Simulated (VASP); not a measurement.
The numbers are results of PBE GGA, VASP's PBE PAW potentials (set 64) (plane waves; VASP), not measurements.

The input files of a VASP run:

File POSCAR:
```
CdSe
1
    2.1668329228    -3.7530644657     0.0000000000
    2.1668329228     3.7530644657     0.0000000000
    0.0000000000     0.0000000000     7.0633089005
Cd Se
2 2
Direct
  0.6666670000   0.3333330000   0.5000374366
  0.3333330000   0.6666670000   0.0000374366
  0.6666670000   0.3333330000   0.8759625634
  0.3333330000   0.6666670000   0.3759625634
```

INCAR:
```
ISMEAR = 0
LCHARG = .False.
LMAXMIX = 4   ! l cut-off of mixed one-centre charges
ALGO = Normal
LASPH = .True.   ! aspherical one-centre terms
NSW = 40
ENCUT = 480   ! plane-wave cut-off (eV)
NELM = 100   ! most electronic steps
EDIFF = 1E-7
EDIFFG = -0.01   ! ionic stop
LWAVE = .False.
LREAL = .False.
SIGMA = 0.05   ! width (eV)
PREC = Accurate
GGA = PE   ! PBE
PSTRESS = 20
IBRION = 2
SYSTEM = CdSe
ISIF = 3
```

### KPOINTS
```
Automatic mesh
0
Gamma
6 6 4
0 0 0
```

POTCAR, in this order: Cd Se (PBE.64 set). Program: vasp_std.

Task: What does the run give for the energy per atom (σ→0), pressure, band gap (on the k-mesh)?

Result: 
energy per atom (σ→0): -2.740 eV/atom
band gap (on the k-mesh): 0.62 eV
pressure: 1.98 GPa

File OSZICAR:
```
...
DAV:   8    -0.109617145220E+02    0.22410E-02   -0.70623E-02   978   0.294E+00    0.385E-01
DAV:   9    -0.109615932716E+02    0.12125E-03   -0.10232E-02  1044   0.130E+00    0.132E-01
DAV:  10    -0.109617048425E+02   -0.11157E-03   -0.10554E-03  1032   0.399E-01    0.769E-02
DAV:  11    -0.109618164045E+02   -0.11156E-03   -0.25850E-04   990   0.110E-01    0.204E-02
DAV:  12    -0.109618008089E+02    0.15596E-04   -0.10463E-04  1166   0.110E-01    0.869E-03
DAV:  13    -0.109618035034E+02   -0.26946E-05   -0.15357E-05   966   0.317E-02    0.652E-03
DAV:  14    -0.109618034765E+02    0.26879E-07   -0.93045E-07  1034   0.485E-03
   1 F= -.95277377E+01 E0= -.95277377E+01  d E =-.952774E+01
```

The compound is CdSe in the wurtzite structure. It was relaxed first under an external pressure of 2 GPa. With PSTRESS set, F and E0 in the last line of OSZICAR include the PV term (an enthalpy); the energy per atom above leaves it out.
